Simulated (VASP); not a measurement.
A convergence study with VASP on Ta (bcc): one setting is varied, all else stays as given below, so the limit is that of these other settings. The cell's lengths are 1 % over those of the tabulated start, so it is off equilibrium.

```
Ta
1.0
   -1.66650     1.66650     1.66650
    1.66650    -1.66650     1.66650
    1.66650     1.66650    -1.66650
Ta
1
Direct
  0.00000   0.00000   0.00000
```

The numbers are results of PBE GGA, VASP's PBE PAW potentials (set 64) (plane waves; VASP), not measurements. The tightest run used: 1000 eV cut-off, 17×17×17 Γ-centred mesh, first-order Methfessel-Paxton smearing of 0.10 eV, potentials Ta_pv.

Task: The settings run are ENCUT = 150; ENCUT = 200; ENCUT = 250; ENCUT = 300; ENCUT = 350; ENCUT = 400; ENCUT = 450; ENCUT = 500; ENCUT = 550; ENCUT = 600; ENCUT = 650; ENCUT = 700; ENCUT = 750; ENCUT = 800; ENCUT = 850; ENCUT = 1000. From which on does the energy per atom stay within 0.01 eV/atom of the tightest run?

Result: From ENCUT = 200 on: it is off by 0.0001 there and by no more than 0.01 in any finer run, while ENCUT = 150 is off by 0.0362.
| setting | E (eV/atom) | pressure (GPa) | plane waves | difference judged (eV/atom) |
|---|---|---|---|---|
| ENCUT = 150 | -11.8479 | -59.08 | 83 | 0.0362 |
| ENCUT = 200 | -11.8118 | -6.33 | 135 | 0.0001 |
| ENCUT = 250 | -11.8036 | -3.02 | 177 | 0.0080 |
| ENCUT = 300 | -11.8067 | -2.95 | 236 | 0.0049 |
| ENCUT = 350 | -11.8102 | -2.58 | 285 | 0.0015 |
| ENCUT = 400 | -11.8110 | -2.42 | 366 | 0.0006 |
| ENCUT = 450 | -11.8111 | -2.39 | 414 | 0.0005 |
| ENCUT = 500 | -11.8113 | -2.39 | 479 | 0.0004 |
| ENCUT = 550 | -11.8115 | -2.37 | 559 | 0.0001 |
| ENCUT = 600 | -11.8116 | -2.36 | 635 | 0.0000 |
| ENCUT = 650 | -11.8117 | -2.35 | 715 | 0.0000 |
| ENCUT = 700 | -11.8117 | -2.35 | 792 | 0.0001 |
| ENCUT = 750 | -11.8117 | -2.34 | 899 | 0.0001 |
| ENCUT = 800 | -11.8118 | -2.34 | 968 | 0.0001 |
| ENCUT = 850 | -11.8118 | -2.34 | 1055 | 0.0001 |
| ENCUT = 1000 | -11.8116 | -2.34 | 1348 | 0.0000 |

Left out are rungs that failed or repeat a setting and relaxations that didn't move; long series are thinned to 24 rows.

The compound is Ta in the bcc structure. The cell was not relaxed at this level.
